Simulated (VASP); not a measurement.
# Sb2Ru (P-3m1) in VASP: notebook, part 2 of 2

VASP 6.6.1. The steps go on from the part before.

### 3 Relaxation of shape and atoms at fixed volume, PBEsol (21.64 Å³/atom)

This run uses another cell than the first one, of 21.64 Å³/atom.

INCAR reads:

```
ALGO = Normal
EDIFF = 1E-7
EDIFFG = -0.01
ENCUT = 600
GGA = PS
IBRION = 2
ISIF = 4
ISMEAR = 0
LASPH = T
LCHARG = F
LREAL = F
LWAVE = F
NELM = 100
NSW = 60
PREC = Accurate
SIGMA = 0.05
```

KPOINTS reads:

```
k-points
0
Gamma
  10 10 6
```

POSCAR reads:

```
Sb2Ru
1.0
    3.5498644929      0.0000000000      0.0000000000
   -1.7749322464      3.0742728309      0.0000000000
    0.0000000000      0.0000000000      5.9479291366
Ru Sb
1 2
Direct
    0.0000000000      0.0000000000      0.0000000000
    0.3333333333      0.6666666667      0.2866812449
    0.6666666667      0.3333333333      0.7133187551
```

Potentials or basis: VASP PAW PBE potentials, release 64 (Ru_pv, Sb).

On the command line:

```
$ cat potpaw_PBE.64/Ru_pv/POTCAR potpaw_PBE.64/Sb/POTCAR > POTCAR
$ mpirun -np 1 vasp_std > vasp.out
```

OUTCAR:

```text
EDIFF = 1E-7
   EDIFFG = -0.01
   ENCUT = 600
   GGA = PS
   IBRION = 2
   ISIF = 4
   ISMEAR = 0
   LASPH = T
   LREAL = F
   NELM = 100
   NSW = 60
   PREC = Accurate

 ion  position               nearest neighbor table
   1  0.000  0.000  0.000-   2 2.67   3 2.67   3 2.67   2 2.67   3 2.67   2 2.67
   2  0.333  0.667  0.287-   1 2.67   1 2.67   1 2.67   3 3.26   3 3.26   3 3.26
   3  0.667  0.333  0.713-   1 2.67   1 2.67   1 2.67   2 3.26   2 3.26   2 3.26

  LATTYP: Found a hexagonal cell.
 ALAT       =     3.5498644929
 C/A-ratio  =     1.6755369532

  Lattice vectors:

 A1 = (   3.5498644929,   0.0000000000,   0.0000000000)
 A2 = (  -1.7749322464,   3.0742728309,   0.0000000000)
 A3 = (   0.0000000000,   0.0000000000,   5.9479291366)

Analysis of symmetry for initial positions (statically):
[... 255 lines left out ...]
  ---------------------------------------------------
  free energy    TOTEN  =       -19.14805879 eV

  energy without entropy =      -19.14532046  energy(sigma->0) =      -19.14668962

 E-fermi :   9.4437     XC(G=0): -11.2644

 val. band max:        9.4325592016   @ k =   0.4000  -0.0000   0.5000
 cond. band min:       9.4468559884   @ k =   0.2000   0.0000   0.3333
 fundamental gap:      0.0142967868
 Fermi energy:         9.4436813034

 k-point     1 :       0.0000    0.0000    0.0000
  band No.  band energies     occupation
      1     -32.8916      2.00000
      2     -32.7197      2.00000
      3     -32.7197      2.00000
      4      -3.0442      2.00000
      5       0.1324      2.00000
      6       3.3037      2.00000
[... 433 lines left out ...]
      3     -32.7309      2.00000
      4      -0.0479      2.00000
      5       0.5170      2.00000
      6       3.6496      2.00000
[... 8 lines left out ...]
     15      11.7688      0.00000
     16      13.8253      0.00000

 [... further k-points ...]
[... 5 lines left out ...]
  --------------------------------------------------------------------------------------
  -------------------------------------------------------------------------------------
  Total       -0.6856622     -0.6856622     -0.7024962     -0.0000000      0.0000000      0.0000000
  in kB      -16.9239139    -16.9239139    -17.3394203     -0.0000000      0.0000000      0.0000000
  external PRESSURE =     -17.0624160 kB  Pullay stress =       0.0000000 kB
[... 18 lines left out ...]
  FREE ENERGIE OF THE ION-ELECTRON SYSTEM (eV)
  ---------------------------------------------------
  free  energy   TOTEN  =       -19.1480587910 eV

  energy  without entropy=      -19.1453204560  energy(sigma->0) =      -19.14668962

 reached required accuracy - stopping structural energy minimisation
```

OSZICAR:

```text
N       E                     dE             d eps       ncg     rms          rms(c)
DAV:   1     0.150984608450E+03    0.15098E+03   -0.12996E+04  2752   0.148E+03
DAV:   2    -0.148206988631E+02   -0.16581E+03   -0.16420E+03  2864   0.312E+02
DAV:   3    -0.194379764151E+02   -0.46173E+01   -0.45439E+01  2896   0.545E+01
DAV:   4    -0.194991512582E+02   -0.61175E-01   -0.61104E-01  2912   0.687E+00
[... 24 lines left out ...]
DAV:   3    -0.191480572824E+02    0.44952E-04   -0.20871E-04  2872   0.908E-02    0.274E-02
DAV:   4    -0.191480595548E+02   -0.22724E-05   -0.22739E-05  2384   0.367E-02    0.108E-02
DAV:   5    -0.191480586050E+02    0.94986E-06   -0.13470E-05  2392   0.237E-02    0.770E-03
DAV:   6    -0.191480587522E+02   -0.14718E-06   -0.10681E-06  2760   0.706E-03    0.166E-03
DAV:   7    -0.191480587910E+02   -0.38810E-07   -0.73864E-08  1176   0.191E-03
   3 F= -.19148059E+02 E0= -.19146690E+02  d E =-.315738E-02
```

CONTCAR:

```text
Sb2Ru
   1.00000000000000
     3.5548021913990149   -0.0000000000014938    0.0000000000000000
    -1.7774010956507316    3.0785490032342908   -0.0000000000000000
    -0.0000000000000000   -0.0000000000000000    5.9314170034178915
  Ru              Sb
     1     2
Direct
     0.0000000000000000    0.0000000000000000    1.0000000000000000
     0.3333333332999970    0.6666666667000030    0.2840372000485472
     0.6666666667000030    0.3333333332999970    0.7159627999514528

  0.00000000E+00  0.00000000E+00  0.00000000E+00
  0.00000000E+00  0.00000000E+00  0.00000000E+00
  0.00000000E+00  0.00000000E+00  0.00000000E+00
```

Wall time 4.2 min (1 thread of Intel Xeon 8259CL, shared host); peak memory 0.26 GiB.

Results:

```yaml
Free_energy: -19.1481 eV
Energy_gained_by_relaxing: 1.1 meV/atom
Ionic_steps: 3
Pressure_after_relaxing: -1.7 GPa
Band_gap_on_the_k_mesh: zero (bands 12 and 13 overlap by 3.79 eV)
```

Step by step:
| step | energy change (eV) | largest force (eV/Å) | pressure (GPa) | volume (Å³) |
| --- | --- | --- | --- | --- |
| 1 | 0.0000 | 0.1871 | -2.40 | 64.91 |
| 2 | -0.0026 | 0.0791 | -2.00 | 64.91 |
| 3 | -0.0032 | 0.0009 | -1.71 | 64.91 |

Final structure:
```
Ru Sb
1.0
     3.55480    0.00000    0.00000
    -1.77740    3.07855    0.00000
     0.00000    0.00000    5.93142
Ru Sb
1 2
Cartesian
  0.0000 0.0000 5.9314
  0.0000 2.0524 1.6847
  1.7774 1.0262 4.2467
```

Caveat: the PAW data sets were made with another functional, which shifts forces and pressure a little; spin-orbit coupling is left out, which moves the levels of the heavy elements.

### 4 Relaxation of shape and atoms at fixed volume, PBEsol (22.06 Å³/atom)

This run uses another cell than the first one, of 22.06 Å³/atom.

INCAR reads:

```
SYSTEM = Sb2Ru
PREC = Accurate
ENCUT = 600
EDIFF = 1E-7
ISMEAR = 0
SIGMA = 0.05
LREAL = .FALSE.
LASPH = .TRUE.
NELM = 60
ALGO = Normal
ISIF = 4
LWAVE = .FALSE.
LCHARG = .FALSE.
GGA = PS
IBRION = 2
NSW = 60
EDIFFG = -0.01
```

KPOINTS reads:

```
regular mesh
0
G
  10 10 6
  0 0 0
```

POSCAR reads:

```
Sb2Ru
1.0
    3.5780806572      0.0000000000      0.0000000000
   -1.7890403286      3.0987087459      0.0000000000
    0.0000000000      0.0000000000      5.9692841318
Ru Sb
1 2
Direct
    0.0000000000      0.0000000000      0.0000000000
    0.3333333333      0.6666666667      0.2842618831
    0.6666666667      0.3333333333      0.7157381169
```

On the command line:

```
$ cat potpaw_PBE.64/Ru_pv/POTCAR potpaw_PBE.64/Sb/POTCAR > POTCAR
$ mpirun -np 1 vasp_std > vasp.out
```

Wall time 4.8 min (1 thread of Intel Xeon 8259CL, shared host); peak memory 0.27 GiB.

It converged, with:

```
Free energy                  : -19.1289 eV
Energy gained by relaxing    : 0.9 meV/atom
Ionic steps                  : 3
Pressure after relaxing      : -3.2 GPa
Largest force after relaxing : 0.003 eV/Å
Band gap on the k mesh       : zero (bands 12 and 13 overlap by 3.67 eV)
```

Forces in eV/Å, atoms in the order of the input:
```
Ru   0.000  0.000  0.000
Sb   0.000  0.000 -0.003
Sb   0.000  0.000  0.003
```

The path:
| step | energy change (eV) | largest force (eV/Å) | pressure (GPa) | volume (Å³) |
| --- | --- | --- | --- | --- |
| 1 | 0.0000 | 0.1799 | -3.82 | 66.18 |
| 2 | -0.0023 | 0.0788 | -3.45 | 66.18 |
| 3 | -0.0028 | 0.0034 | -3.17 | 66.18 |

Final structure:
```cif
data_structure
_symmetry_space_group_name_H-M 'P 1'
_symmetry_Int_Tables_number 1
_cell_length_a 3.5810
_cell_length_b 3.5810
_cell_length_c 5.9595
_cell_angle_alpha 90.000
_cell_angle_beta 90.000
_cell_angle_gamma 120.000
_cell_volume 66.18
loop_
_atom_site_label
_atom_site_type_symbol
_atom_site_fract_x
_atom_site_fract_y
_atom_site_fract_z
_atom_site_occupancy
Ru1 Ru 0.00000 0.00000 0.00000 1
Sb1 Sb 0.33333 0.66667 0.28169 1
Sb2 Sb 0.66667 0.33333 0.71831 1
```

Levels at points of the mesh, in eV from the Fermi level:
```csv
k point,band 10,band 11,band 12,band 13,band 14,band 15
"(0.00, 0.00, 0.00)",-1.47,-1.47,3.40,3.40,3.47,4.13
"(0.50, 0.00, 0.00)",-2.25,-1.01,-0.51,-0.27,0.43,1.93
"(0.00, 0.00, 0.50)",-1.48,-1.48,1.25,2.53,2.53,5.44
"(0.50, 0.00, 0.50)",-2.04,-0.51,0.14,0.92,1.12,2.58
```

Caveat: the PAW data sets were made with another functional, which shifts forces and pressure a little; spin-orbit coupling is left out, which moves the levels of the heavy elements.

### 5 Summary

| cell | gap on the mesh (eV) | pressure (GPa) |
| --- | --- | --- |
| relaxed from a = 3.503, b = 3.503, c = 5.869 Å, angles 90.0, 90.0, 120.0°, 3 atoms, atomic positions A | none | 1.8 |
| relaxed from a = 3.550, b = 3.550, c = 5.948 Å, angles 90.0, 90.0, 120.0°, 3 atoms, atomic positions A | none | -1.7 |
| relaxed from a = 3.578, b = 3.578, c = 5.969 Å, angles 90.0, 90.0, 120.0°, 3 atoms, atomic positions B | none | -3.2 |

Alike in all rows: task relaxation of shape and atoms at fixed volume; level PBEsol; potentials or basis VASP PAW PBE potentials, release 64 (Ru_pv, Sb); no spin polarisation; k mesh 10 × 10 × 6; cutoff (eV) 600; smearing gaussian 0.05 eV.

Caveats: the PAW data sets were made with another functional, which shifts forces and pressure a little; spin-orbit coupling is left out, which moves the levels of the heavy elements.

Total energies depend on the potentials used, so only differences within one code and one set of settings carry meaning.

The gap in the log of VASP goes by the Fermi energy; the results here count the filled bands.